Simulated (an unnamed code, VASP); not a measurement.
## Ta2NF2: VASP beside the unnamed code

```xyz
5
Lattice="3.2804 0.0000 0.0000 -1.6402 2.8409 0.0000 0.0000 0.0000 34.0000" Properties=species:S:1:pos:R:3 pbc="T T T"
Ta    0.0000    1.8939   17.9948
Ta    1.6402    0.9470   16.0052
N     0.0000    0.0000   17.0000
F     1.6402    0.9470   19.3320
F     0.0000    1.8939   14.6680
```

The cell was built by a generator and needn't be a form met in nature.

Alike in both runs: functional PBE; dispersion D3(BJ); k mesh 12 × 12 × 1; occupations gaussian, width 0.1 eV; no spin polarisation.

The unnamed code relaxed the structure, and its values are those at the end. VASP's run is a single point on that final structure, the one shown.

```csv
,VASP,unnamed code
version,VASP 6.6.1,unnamed code
potentials or method,"VASP PAW PBE potentials, release 64 (Ta_pv, N, F)","scalar-relativistic, plane waves, PAW"
plane-wave cutoff (eV),520,420
valence electrons in the cell,41,45
```

The unnamed code gave:

* gap on the k mesh at the Fermi level (eV): none
* rms of the force components (eV/Å): 0.000
* work function, face that differs most (eV): 3.58

Q: What did VASP give for the same quantities?

A: gap on the k mesh at the Fermi level (eV): none; rms of the force components (eV/Å): 0.018; work function, face that differs most (eV): 3.55.

A gap of «none» marks a metal or a gap that the smearing closes. The two sets of potentials don't hold the same shells in valence.

Caveats: an odd number of electrons without spin polarisation forces a metal; a magnetic or distorted state may lie lower. Spin-orbit coupling is left out, which matters for the levels of Ta.
